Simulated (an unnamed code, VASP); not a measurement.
# TiRu34: VASP beside the unnamed code, part 2 of 2

Wanted: the spread between two codes on one cell, functional and k mesh.  The structure shown is the end of the VASP relaxation below.

VASP 6.6.1 and the unnamed code.

So far: Starting point; VASP: relaxation, PBEsol.

**3. The unnamed code: single point, PBEsol**

Level of this step: the unnamed code beside VASP: Kohn-Sham DFT, plane waves, PBEsol (unnamed code).

The unnamed code runs on its default PAW (the set named soft_2) files.

The same cell, functional, mesh and smearing now go to the unnamed code, which takes its cutoff from its data sets.

input.yaml reads:

```yaml
crystal:
  lattice:
    - [8.05787428, 0.0, 0.0]
    - [-4.02893714, 6.97832383, 0.0]
    - [0.0, 0.0, 8.46638504]
  atoms:
    - { symbol: Ti, position: [0.99438469, 0.99719129, 0.98852608], spin: 0.6 }
    - { symbol: Ru, position: [0.99801058, 0.99901567, 0.49989089] }
    - { symbol: Ru, position: [0.99859367, 0.33453383, 0.00133426] }
    - { symbol: Ru, position: [0.99876203, 0.33262511, 0.50001621] }
    - { symbol: Ru, position: [0.9985936, 0.66405655, 0.00133431] }
    - { symbol: Ru, position: [0.99876105, 0.66613658, 0.50001641] }
    - { symbol: Ru, position: [0.3345353, 0.00076361, 0.00050275] }
    - { symbol: Ru, position: [0.33593683, 0.0021366, 0.49941923] }
    - { symbol: Ru, position: [0.33453442, 0.33376873, 0.00050273] }
    - { symbol: Ru, position: [0.3359371, 0.3337995, 0.49941899] }
    - { symbol: Ru, position: [0.33360294, 0.66680041, 0.00164358] }
    - { symbol: Ru, position: [0.33387482, 0.6669366, 0.4994225] }
    - { symbol: Ru, position: [0.66597845, 0.99792451, 0.00084242] }
    - { symbol: Ru, position: [0.66787281, 0.99779783, 0.50228289] }
    - { symbol: Ru, position: [0.66610417, 0.3330506, 0.00019336] }
    - { symbol: Ru, position: [0.66717166, 0.33358472, 0.49979849] }
    - { symbol: Ru, position: [0.66597859, 0.66805149, 0.0008427] }
    - { symbol: Ru, position: [0.66787469, 0.6700746, 0.50228295] }
    - { symbol: Ru, position: [0.11053369, 0.22017182, 0.25104814], spin: 0.6 }
    - { symbol: Ru, position: [0.11523727, 0.22646976, 0.7471873], spin: 0.6 }
    - { symbol: Ru, position: [0.11043687, 0.55521717, 0.25056192] }
    - { symbol: Ru, position: [0.1109774, 0.55548737, 0.75004216] }
    - { symbol: Ru, position: [0.11053335, 0.89036052, 0.25104982] }
    - { symbol: Ru, position: [0.11523724, 0.88876745, 0.74718521] }
    - { symbol: Ru, position: [0.44366774, 0.22183265, 0.25027865] }
    - { symbol: Ru, position: [0.44320541, 0.22160131, 0.75016072] }
    - { symbol: Ru, position: [0.4453493, 0.55600763, 0.25039699] }
    - { symbol: Ru, position: [0.4433951, 0.55482377, 0.74997548] }
    - { symbol: Ru, position: [0.44534918, 0.88933972, 0.25039672] }
    - { symbol: Ru, position: [0.4434077, 0.88859769, 0.74998793] }
    - { symbol: Ru, position: [0.77729019, 0.22020383, 0.24965074] }
    - { symbol: Ru, position: [0.77792554, 0.22320861, 0.74993251] }
    - { symbol: Ru, position: [0.777291, 0.55708426, 0.24965179] }
    - { symbol: Ru, position: [0.77792475, 0.55471368, 0.74993208] }
    - { symbol: Ru, position: [0.7779531, 0.88897566, 0.25429109], spin: 0.6 }
hamiltonian:
  xc: pbesol
  pseudopotentials: { kind: paw }
magnetization:
  spin_polarized: true
kpoints:
  mp_grid: { grid: [5, 5, 4] }
scf:
  occupations: { method: methfessel_paxton, width: 0.2 }
  n_extra_bands: 15
output:
  forces: true
  eigenvalues: true
  write_density: true
  write_potential: true
  elf: true
  volumetric_format: npy
```

On the command line:

```sh
$ dft run input.yaml --threads 8 --pin off --max-ram 18432MiB --backend cpu --events-out ev --progress --plain --runs-dir out
```

Numbers of over 12 decimals in the logs are rounded to 6 here.

The log of the run:

```text
Warning: the band count 293 (scf.n_extra_bands) hosts the net moment |M| = 2.4000 μB (N_el = 556) but caps the reachable moment at 2·n_bands − N_el = 30.0000 μB, below the 336 bands that the automatic rule leaves for it — a moment growing past the seed, or the majority channel's smearing tail, pins there with fewer empty majority states than that count leaves; raise or omit scf.n_extra_bands unless the cap is intended
scf.n_extra_bands = 15 over 278 filled bands (N_el = 556.0): the run solves 293 bands
Engine: dft, aarch64-unknown-linux-gnu
Pseudopotentials: kind: paw
Pseudopotential: Ti, paw, valence charge 12, recommended cutoff 420 eV (normal), Ti.paw
Pseudopotential: Ru, paw, valence charge 16, recommended cutoff 420 eV (normal), Ru.paw
Functional definition: PBEsol
  exchange = pbesol_x
  correlation = pbesol_c
Crystal: 35 atoms, lattice volume = 476.069 Å³
Basis set: ecut = 420 eV, 9395 PW (Γ), exchange–correlation on 108×108×120 points (8 copies of the dense FFT grid, shifted against one another)
Bands: 293, of which v1, the nominal top of the filled ones, is band 278 counted from 1 (277 counted from 0)
Symmetry: 1 space group operations
Space group: P1 (ITA 1), of the structure as read, at distance tolerance 7.8e-5 Å
Magnetic group: BNS 1.1 (UNI 1), of the structure as read, at distance tolerance 7.8e-5 Å
k-points: 51 of 100 (time reversal used)
Non-local potential: Ti, projectors of the file, l = 0: 3, l = 1: 2, l = 2: 3, l = 3: 1
Non-local potential: Ru, projectors of the file, l = 0: 3, l = 1: 2, l = 2: 2, l = 3: 1
PAW form: soft (Blöchl's): semilocal exchange-correlation on the pseudo side does not see the compensation charge
PAW frozen core: Ti, regenerated for the run's functional, and the local potential with it (the file was generated under x = pbe(κ = 0.804, μ = 0.219515), c = pbe(β = 0.066725))
PAW frozen core: Ru, regenerated for the run's functional, and the local potential with it (the file was generated under x = pbe(κ = 0.804, μ = 0.219515), c = pbe(β = 0.066725))
PAW one-centre angular grid: Ti, 590 points (default); XC on 64 Gauss nodes
PAW one-centre angular grid: Ru, 590 points (default); XC on 64 Gauss nodes
Initial density: superposition of atomic densities (chi_scale 0.1, normalization cell, long waves kept (reshape's long-wave potential 0.08 eV rms))
Starting moments: Σ|m| = 2.4 μB on 4 of 35 sites
Initial wavefunctions: pseudopotential atomic-orbital guess
Functional: x = pbesol(κ = 0.804, μ = 0.123457), c = pbesol(β = 0.046)
SCF iter   1: F=—  HF=-200264.225629 eV  |F-HF|=—  |Δ(HF+E_count)|=         —  Δρ=7.33e-2 (↑7.24e-2 ↓7.33e-2)  dr2=1.61e2  dr2_m=3.88e-1  M=0.199 μB ∫|m|=0.654 μB  β_m=0.30  ethr=3.10e-3  ⟨swp⟩=5.0  Hψ=97752  notcnv=0
Mixer restart at iter 1: flushing history
preconditioner: auto → Kerker (q_TF=auto, 2.800 Å⁻¹)  [metal: Δε(μ)=0.001 eV  Ē_g=4.424 eV  σ=0.200 eV  W_gap=0.00  n_scr=162 (ndim 8)  ℏωp=28.3 eV  f_vac=0.002  D(μ)=23.92/eV (n_scr^D=212)]
spin=Collinear: Kerker preconditioning applied to the charge; magnetization (m = ρ↑ − ρ↓) channel mixes plain (no charge-response kernel on spin).
SCF iter   2: F=—  HF=-200245.764352 eV  |F-HF|=—  |Δ(HF+E_count)|=    1.85e1  Δρ=4.75e-2 (↑4.71e-2 ↓4.75e-2)  dr2=6.59e1  dr2_m=2.04e-1  M=0.109 μB ∫|m|=0.610 μB  β_m=0.55  ethr=3.10e-3  ⟨swp⟩=2.0  Hψ=54033  notcnv=0  defer=27
SCF iter   3: F=—  HF=-200230.171290 eV  |F-HF|=—  |Δ(HF+E_count)|=    1.56e1  Δρ=2.45e-2 (↑2.45e-2 ↓2.40e-2)  dr2=2.41e1  dr2_m=1.68e-2  M=0.015 μB ∫|m|=0.304 μB  β_m=0.46  ethr=3.10e-3  ⟨swp⟩=3.0  Hψ=98952  notcnv=0
SCF iter   4: F=—  HF=-200232.173439 eV  |F-HF|=—  |Δ(HF+E_count)|=    2.00e0  Δρ=1.11e-2 (↑1.11e-2 ↓1.07e-2)  dr2=1.81e0  dr2_m=9.93e-3  M=0.005 μB ∫|m|=0.258 μB  β_m=0.73  ethr=3.10e-3  ⟨swp⟩=3.1  Hψ=46178  notcnv=0
SCF iter   5: F=—  HF=-200232.245694 eV  |F-HF|=—  |Δ(HF+E_count)|=   7.23e-2  Δρ=1.06e-2 (↑1.06e-2 ↓1.06e-2)  dr2=3.48e0  dr2_m=1.01e-3  M=-0.004 μB ∫|m|=0.106 μB  β_m=0.57  ethr=3.25e-4  ⟨swp⟩=2.8  Hψ=64794  notcnv=0
SCF iter   6: F=—  HF=-200233.298554 eV  |F-HF|=—  |Δ(HF+E_count)|=    1.05e0  Δρ=3.79e-3 (↑3.72e-3 ↓3.79e-3)  dr2=6.67e-1  dr2_m=5.30e-4  M=-0.008 μB ∫|m|=0.085 μB  β_m=0.76  ethr=3.25e-4  ⟨swp⟩=2.6  Hψ=60189  notcnv=0
SCF iter   7: F=—  HF=-200233.455805 eV  |F-HF|=—  |Δ(HF+E_count)|=   1.57e-1  Δρ=2.05e-3 (↑2.05e-3 ↓2.05e-3)  dr2=2.21e-1  dr2_m=1.72e-4  M=-0.009 μB ∫|m|=0.052 μB  β_m=0.73  ethr=1.20e-4  ⟨swp⟩=2.0  Hψ=54426  notcnv=0
SCF iter   8: F=—  HF=-200233.454298 eV  |F-HF|=—  |Δ(HF+E_count)|=   1.51e-3  Δρ=8.33e-4 (↑8.33e-4 ↓8.08e-4)  dr2=2.89e-2  dr2_m=1.57e-5  M=-0.006 μB ∫|m|=0.020 μB  β_m=0.68  ethr=3.97e-5  ⟨swp⟩=2.0  Hψ=37613  notcnv=0
SCF iter   9: F=—  HF=-200233.456261 eV  |F-HF|=—  |Δ(HF+E_count)|=   1.96e-3  Δρ=4.21e-4 (↑4.21e-4 ↓4.19e-4)  dr2=6.07e-3  dr2_m=5.65e-6  M=-0.004 μB ∫|m|=0.012 μB  β_m=0.64  ethr=5.20e-6  ⟨swp⟩=2.1  Hψ=37633  notcnv=0
[...]
Mixer restart at iter 13: flushing history
iteration 13: the input's own smearing fills from here on; a Gaussian of 0.2 eV has filled iterations ahead of it
[...]
SCF iter  19: F=—  HF=-200233.179262 eV  |F-HF|=—  |Δ(HF+E_count)|=   2.87e-7  S|Δr|=    0.00e0  Δρ=4.35e-6 (↑4.34e-6 ↓4.35e-6)  dr2=7.86e-7  dr2_m=3.86e-11  M=-0.000 μB ∫|m|=0.000 μB  β_m=0.66  ethr=6.55e-10  ⟨swp⟩=2.1  Hψ=36395  notcnv=0
SCF iter  20: F=—  HF=-200233.179262 eV  |F-HF|=—  |Δ(HF+E_count)|=   9.09e-8  S|Δr|=    0.00e0  Δρ=1.79e-6 (↑1.79e-6 ↓1.79e-6)  dr2=1.36e-7  dr2_m=6.37e-13  M=0.000 μB ∫|m|=0.000 μB  β_m=0.69  ethr=1.41e-10  ⟨swp⟩=2.1  Hψ=41518  notcnv=0
SCF iter  21: F=—  HF=-200233.179262 eV  |F-HF|=—  |Δ(HF+E_count)|=   7.07e-9  S|Δr|=    0.00e0  Δρ=1.73e-6 (↑1.72e-6 ↓1.73e-6)  dr2=1.45e-7  dr2_m=2.57e-12  M=0.000 μB ∫|m|=0.000 μB  β_m=0.57  ethr=1.80e-11  ⟨swp⟩=10.6  Hψ=193830  notcnv=0
SCF iter  22: F=-200233.179262 eV  HF=-200233.179262 eV  |F-HF|=3.96e-9  |Δ(HF+E_count)|=   9.02e-9  S|Δr|=    0.00e0  Δρ=5.90e-7 (↑5.84e-7 ↓5.90e-7)  dr2=7.70e-9  dr2_m=3.30e-12  M=0.000 μB ∫|m|=0.000 μB  ethr=1.80e-11  ⟨swp⟩=5.7  Hψ=166548  notcnv=0
SCF 1 converged in 22 iterations: F = -200233.179262 eV  dr2 = 7.70e-9
  greatest PAW one-centre occupation: 0.999 electrons in one spin orbital (limit 2), on the Ti atom at site 0 (counted from 0), in its partial waves of l = 0
WARN: the starting moments were not kept: the SCF closed with an absolute magnetisation of 1.1e-5 μB, where they sum to 2.4 μB in size (4 sites). That is at most 0.1 of that sum. Measured as dr2_m measures the in/out step, that magnetisation stands 2.9e-12 eV from none, at or under the dr2_threshold of 1.0e-7 eV: it is no larger than a step whose dr2_m would equal this threshold. The system may hold no moment; this S [...]
this state was not tested for a lower state beside it, because cold or Methfessel-Paxton smearing, or corrected tetrahedra, fill the levels in a way that the test cannot read (fill_not_monotonic; see scf.lower_state_search)
SCF converged after 22 iterations
Magnetization: 0.0000 μB (278.0000 up, 278.0000 down)
Absolute magnetization: 0.0000 μB (∫|ρ↑−ρ↓|, with the PAW one-centre terms)
Spin contamination: 0.0000 ħ² per cell (⟨S²⟩ above its minimum at these occupations)
Per-site moments (μB) at R_I (Å): [(-2.696764490188932e-7, 1.070704), (7.781964585876926e-7, 1.066281), (6.985787216029412e-8, 1.076117), (3.209696349466299e-8, 1.075236), (-1.653710358488695e-7, 1.076118), (-1.5358701567098878e-7, 1.075230), (-2.2867584816581226e-7, 1.079772), (-2.841519009231721e-7, 1.073516), (8.416836840655415e-8, 1.079772), (6.212005336841508e-8, 1.073523), (-5.354289678906146e-7, 1.079385), (-6 [...]
Free energy (F): -200233.179262 eV
Harris-Foulkes:  -200233.179262 eV  (|F-HF|=3.96e-9)
Internal energy: -200233.209101 eV  (E = F + TS)
E sigma→0 (E₀):  -200233.186722 eV
Entropy (-TS):   0.029839 eV (0.853 meV/atom)
Fermi energy:    23.146553 eV
Step filling:    the computed levels leave a gap of 0.0000 eV = 0.0 smearing widths at the electron count; against every level under it full and every level over it empty, smearing changes F+E_penalty+E_count by +13.378 meV and its σ→0 estimate by +5.918 meV
--- Per-component energies (eV) ---
  E_band       = -2045.641050
  E_kinetic    = 17781.665023
  E_local      = -45478.789208  (includes V_loc(G=0)·N_el)
  E_nonlocal   = 11732.377173
  E_hartree    = 14952.787614
  E_xc         = -6550.714007
  E_vxc        = -8252.540486  (∫ρ·V_xc dr)
  E_paw        = -116604.329414  (= ΣΔE_a)
  E_vpaw       = -7733.917232  (= ΣTr[D̂ρ^β])
  E_aug_tail   = -0.007279  (compensation charges beyond the density's cutoff)
  E_ewald      = -76074.950452
  E_core_change = 8.751448  (= ΣΔE_core)
  E_smearing   = 0.029839  (= −TS)
  E_closure    = 0.000000  (closes the sum)
  Σ components = -200233.179262   (vs F -200233.179262, Δ=0.00e0)
--- Forces (eV/Å), atoms counted from 1 ---
  atom   1  Ti    -0.02448491    -0.01422170     0.00438673
  atom   2  Ru    -0.02213139    -0.01417527     0.02390368
  atom   3  Ru     0.02477245    -0.00882314     0.01629877
  atom   4  Ru     0.00328749     0.01135493    -0.01523952
  atom   5  Ru     0.00466581     0.02597351     0.01626781
  atom   6  Ru     0.01147843    -0.00265491    -0.01513128
  atom   7  Ru    -0.01269257    -0.00546219     0.03446437
  atom   8  Ru     0.00338935     0.00477496    -0.04357834
  atom   9  Ru    -0.01104965    -0.00771595     0.03404395
  atom  10  Ru     0.00575217     0.00062239    -0.04349384
  atom  11  Ru    -0.00706328    -0.00393245     0.03420416
  atom  12  Ru     0.00770345     0.00502769    -0.08300614
  atom  13  Ru     0.01737487    -0.01505860    -0.00627204
  atom  14  Ru     0.00535119     0.00539736     0.04572884
  atom  15  Ru    -0.01713792    -0.00970959     0.00767779
  atom  16  Ru     0.01517710     0.00883401    -0.03539838
  atom  17  Ru    -0.00458025     0.02245947    -0.00661840
  atom  18  Ru     0.00720427     0.00204649     0.04582965
  atom  19  Ru     0.00718833    -0.00107062    -0.00177462
  atom  20  Ru    -0.01581299    -0.04579135    -0.02912125
  atom  21  Ru    -0.00690573    -0.00384590     0.05288674
  atom  22  Ru    -0.00579818    -0.00281519     0.00679921
  atom  23  Ru     0.00254244     0.00682433    -0.00189604
  atom  24  Ru    -0.04774477     0.00929796    -0.02900571
[...]
atom  28  Ru     0.01313044     0.02218234     0.00902013
  atom  29  Ru     0.01247421     0.00680554     0.02639616
  atom  30  Ru     0.02548019    -0.00286121     0.00729870
  atom  31  Ru    -0.01050788    -0.01134367    -0.03633847
  atom  32  Ru     0.01160578    -0.01035249    -0.00989342
  atom  33  Ru    -0.01513487    -0.00340836    -0.03641084
  atom  34  Ru    -0.00355104     0.01538369    -0.00985099
  atom  35  Ru     0.01796708     0.01043427    -0.01173664
  max |Σ_I F_I| component: 2.33e-5 eV/Å
--- Band table (eV; the first three rows and the last of 102) ---
  k-point 0 ↑: bands = [... 274 lower, 23.0699, 23.3469, 23.3515, 23.4197, 23.4360, 23.5138, 23.5586, 23.5773, ... 11 higher]
  k-point 1 ↑: bands = [... 274 lower, 23.0300, 23.2026, 23.3137, 23.3940, 23.4611, 23.5019, 23.5267, 23.5406, ... 11 higher]
  k-point 2 ↑: bands = [... 274 lower, 23.2556, 23.2813, 23.2928, 23.2972, 23.3193, 23.3355, 23.3691, 23.4089, ... 11 higher]
  k-point 50 ↓: bands = [... 274 lower, 22.8461, 22.8806, 22.9451, 23.0262, 23.0655, 23.1898, 23.2870, 23.3158, ... 11 higher]
```

The job ended after 15 min (8 threads of Arm Neoverse V2, shared host; peak memory 13 GiB).

Reading the cycles: dr2 is the Hartree energy of the density residual (eV), the measure of convergence; HF is the Harris–Foulkes estimate of the energy, which meets the free energy F at convergence.

**4. Side by side**

Known differences besides the PAW data sets themselves: the data sets hold 556 valence electrons in the unnamed code (default PAW (the set named soft_2) files) and 276 in VASP; the cutoff is 420 eV in the unnamed code and 300 eV in VASP (PREC = Normal, projectors in real space); the unnamed code makes its cores anew for this functional, VASP keeps those of its PBE data sets. Total energies have different zeros and are not compared.

At this near-relaxed geometry the largest component of a force difference is 79 meV/Å.

**5. Further runs**

The difference is large enough to ask for its cause, so further runs change the set-up of one program at a time, as the table lists.

```tsv
run	r.m.s. force difference (meV/Å)
as above	21
cores kept as stored, as VASP does, whose cores stay as stored	22
```

The further unnamed-code run took 16 min on 8 threads of Arm Neoverse V2, shared host.

**6. Results**

```json
{"r.m.s. force difference (single point, PBEsol)": "21 meV/Å"}
```

**Reading.** The r.m.s. force difference is 21 meV/Å (single point, PBEsol), beyond the 12 meV/Å picked in this series as the mark of a large difference. For single point, PBEsol: no further run halves the r.m.s. force difference; only the unnamed code's side was varied. 2 further runs on this material are not shown. How closely two codes agree says nothing of how well the functional describes the real material.

[Lines on the potential files, build, host, timing and source positions are cut from VASP's logs without a mark.]

[Logs are printed without paths, hosts, clocks, repeated set-up lines and the standing remarks that a program may print on its own settings, such as how far it seeks lower states.]

[Hosts, paths, dates, database ids (printed as entryN), source tags and the programs' standing remarks are cut or masked in the printed files.]
